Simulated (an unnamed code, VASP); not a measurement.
# Ni5Au in VASP and in the unnamed code

The input INCAR:

```
SYSTEM = Ni5Au
PREC = Accurate ; ENCUT = 520
EDIFF = 1E-7 ; ISMEAR = -1
SIGMA = 0.0187 ; LREAL = .FALSE.
LASPH = .TRUE. ; NELM = 60
ALGO = Normal ; ISIF = 2
LWAVE = .FALSE. ; LCHARG = .FALSE.
GGA = PS ; NBANDS = 40
```

File KPOINTS:

```
Automatic mesh
0
G
  5 5 5
  0 0 0
```

Contents of POSCAR:

```
Ni5Au
1.0
    2.3527280000      4.0750410000      0.0000000000
   -2.3527280000      4.0750410000      0.0000000000
    0.0000000000      0.0000000000      3.7391980000
Ni Au
5 1
Direct
    0.3333000000      0.3334000000      0.0000000000
    0.6666000000      0.6667000000      0.0000000000
    0.5000000000      0.5000000000      0.5000000000
    0.5000000000      0.0000000000      0.5000000000
    0.0000000000      0.5000000000      0.5000000000
    0.0000000000      0.0000000000      0.0000000000
```

Input for the unnamed code:

```yaml
crystal:
  lattice:
    - [2.352728, 4.075041, 0.0]
    - [-2.352728, 4.075041, 0.0]
    - [0.0, 0.0, 3.739198]
  atoms:
    - { symbol: Ni, position: [0.3333, 0.3334, 0.0] }
    - { symbol: Ni, position: [0.6666, 0.6667, 0.0] }
    - { symbol: Ni, position: [0.5, 0.5, 0.5] }
    - { symbol: Ni, position: [0.5, 0.0, 0.5] }
    - { symbol: Ni, position: [0.0, 0.5, 0.5] }
    - { symbol: Au, position: [0.0, 0.0, 0.0] }
  symmetry: { tolerance: 0.0003 }
kpoints:
  mp_grid: { grid: [5, 5, 5], shift: [0, 0, 0] }
magnetization:
  spin_polarized: false
scf:
  occupations: { method: fermi_dirac, width: 0.0187 }
hamiltonian:
  pseudopotentials: { kind: paw }
  xc: pbesol
basis:
  ecutwfc: 420
output:
  forces: true
  stress: true
  eigenvalues: true
  write_density: true
  write_potential: true
  elf: true
  volumetric_format: npy
accuracy: medium
```

The cell was built by a generator and needn't be a form met in nature.

Alike in both runs: task single point; functional PBEsol; k mesh 5 × 5 × 5; occupations fermi-dirac, width 0.0187 eV; no spin polarisation.

|  | VASP | unnamed code |
| --- | --- | --- |
| version | VASP 6.6.1 | unnamed code |
| potentials or method | VASP PAW PBE potentials, release 64 (Ni, Au) | PAW plane waves |
| plane-wave cutoff (eV) | 520 | 420 |
| valence electrons in the cell | 61 | 109 |

```csv
,VASP,unnamed code,unnamed code less VASP
gap on the k mesh at the Fermi level (eV),none,none,-
pressure (GPa),3.3,3.5,+0.20
largest component of the traceless stress (GPa),11.87,11.99,+0.115
```

A gap of «none» marks a metal or a gap that the smearing closes. With one functional, cell and mesh, what is left measures potentials, basis and numerics. The two sets of potentials don't hold the same shells in valence. The unnamed code warned: «structure_snapped_to_symmetry».

Caveats: the PAW data sets were made with another functional, which shifts forces and pressure a little (VASP). The runs have no spin-orbit coupling, so splittings on Au are missing. Spin polarisation is off, so any magnetic state and its effect on volume and gap are missing.

How long it took:

- unnamed code: 6 s of wall time on 1 thread of an Intel Xeon Platinum 8375C (Ice Lake), started by `dft run input.yaml --threads 1 --pin off --max-ram 2560MiB --backend cpu --events-out ev --progress --plain --runs-dir out`.

Each time is that of a single run on a shared host, so it is rough. A run may also have computed things that aren't shown. The unnamed code was a development build.
